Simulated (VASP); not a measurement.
All values below come from PBE GGA with D4 dispersion, VASP's PBE PAW potentials (set 64) (plane waves; VASP 6.6.1).

The input files of a VASP run:

**KPOINTS**
```
Automatic mesh
0
gamma
7 7 4
0 0 0
```

### POSCAR
```
ZrSe2
1.0
  1.8990439916  -3.2892409075   0.0000000000
  1.8990439916   3.2892409075   0.0000000000
  0.0000000000   0.0000000000   6.2035306138
Zr Se
1 2
Cartesian
  0.0000000000   0.0000000000   0.0000000000
  1.8990439916   1.0964158287   1.6060190349
  1.8990439916  -1.0964158287   4.5975115789
```

**INCAR**
```
! general
SYSTEM   =  ZrSe2
PREC     =  Accurate
ENCUT    =  520   ! plane-wave cut-off (eV)
LREAL    =  .FALSE.   ! projection in real space or not
LASPH    =  .TRUE.

! electronic loop
EDIFF    =  1E-7   ! SCF stop (eV)
NELM     =  100   ! most electronic steps
ALGO     =  Normal   ! blocked Davidson
LMAXMIX  =  4   ! l cut-off of mixed one-centre charges

! smearing
ISMEAR   =  0   ! Gaussian
SIGMA    =  0.05   ! width (eV)

! functional
GGA      =  PE
IVDW     =  13   ! D4

! ions
IBRION   =  2
NSW      =  30
ISIF     =  4
EDIFFG   =  -0.01   ! ionic stop

! output
LWAVE    =  .FALSE.
LCHARG   =  .FALSE.
```

POTCAR, in this order: Zr_sv Se (PBE.64 set). Program: vasp_std.

Task: What does the run give for the energy per atom (σ→0), dispersion energy?

Result: 
| Property | Value |
|---|---|
| energy per atom (σ→0) | -6.830 eV/atom |
| dispersion energy | -0.917 eV |

File OSZICAR:
```
...
DAV:   2    -0.195736959010E+02    0.31590E-02   -0.15026E-02  1048   0.758E-01    0.166E-01
DAV:   3    -0.195731841911E+02    0.51171E-03   -0.10887E-03  1176   0.227E-01    0.724E-02
DAV:   4    -0.195730724530E+02    0.11174E-03   -0.33682E-04  1240   0.133E-01    0.224E-02
DAV:   5    -0.195730750322E+02   -0.25792E-05   -0.49280E-05  1136   0.417E-02    0.101E-02
DAV:   6    -0.195730743545E+02    0.67771E-06   -0.54072E-06  1152   0.131E-02    0.526E-03
DAV:   7    -0.195730746292E+02   -0.27469E-06   -0.18299E-06  1168   0.792E-03    0.118E-03
DAV:   8    -0.195730746925E+02   -0.63282E-07   -0.99079E-08   520   0.229E-03
   5 F= -.20490086E+02 E0= -.20490086E+02  d E =-.174131E-02
```

The compound is ZrSe2 in the 1T layered structure. This cell is one point of a volume scan, at 1.03 of the reference volume. Symmetry was kept, so distortions that lower it aren't found.
